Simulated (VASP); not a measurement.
VASP runs on VO2 (space group P4_2/mnm) share one base input (PBE GGA, plane waves, VASP's PBE PAW potentials (set 64)) and change the settings named in each case.

INCAR:
```
# general
SYSTEM  = VO2
PREC    = Accurate
ENCUT   = 400
LREAL   = F
LASPH   = T

# electronic loop
EDIFF   = 1E-6
NELM    = 100   # most electronic steps
ALGO    = Normal
LMAXMIX = 4   # l cut-off of mixed one-centre charges

# smearing
ISMEAR  = 0   # Gaussian
SIGMA   = 0.1   # width (eV)

# functional
GGA     = PE   # PBE

# spin
ISPIN   = 2   # spin-polarised

# ions
ISIF    = 2

# output
LWAVE   = F
LCHARG  = F
LORBIT  = 11   # lm-projected
```

### POSCAR
```
VO2
1
    4.5072000000     0.0000000000     0.0000000000
    0.0000000000     4.5072000000     0.0000000000
    0.0000000000     0.0000000000     3.0444500000
V O
2 4
Direct
  0.0000000000   0.0000000000   0.0000000000
  0.5000000000   0.5000000000   0.5000000000
  0.2996400000   0.2996400000   0.0000000000
  0.7003600000   0.7003600000   0.0000000000
  0.2003600000   0.7996400000   0.5000000000
  0.7996400000   0.2003600000   0.5000000000
```

KPOINTS:
```
Automatic
0
gamma
  6 6 9
0 0 0
```

POTCAR, in this order: V_sv O (PBE.64 set). Program: vasp_std. The INCAR's line for the spin-polarised start is left out here.

```tsv
change	pressure (GPa)	−TS (eV)
base run	-15.24	-0.0282
EDIFF = 1E-01	-17.11	-0.0262
EDIFF = 1E-02	-11.51	-0.0260
EDIFF = 1E-03	-13.76	-0.0284
EDIFF = 1E-04	-13.77	-0.0284
EDIFF = 1E-05	-15.17	-0.0282
EDIFF = 1E-06	-15.24	-0.0282
EDIFF = 1E-08	-15.13	-0.0282
EDIFF = 1E-10	-15.13	-0.0282
EDIFF = 1E-12 (not converged)	-15.13	-0.0282
```
 Energies of different potentials or functionals have different zeros.  The run has a spin-polarised start. Other spin orders were not tried in this run. At 400 eV the pressure can carry a Pulay error.

Left out are runs that ran out of time, are held back, or changed the cell or the kind of run, fixed moments of cells without a moment, rows past the twelfth, gaps on odd meshes, pressures of charged cells and columns that move by less than the noise.

The structure comes from a computed database's VO2 entry; how it stands against other phases isn't given here. The cell was not relaxed at this level.
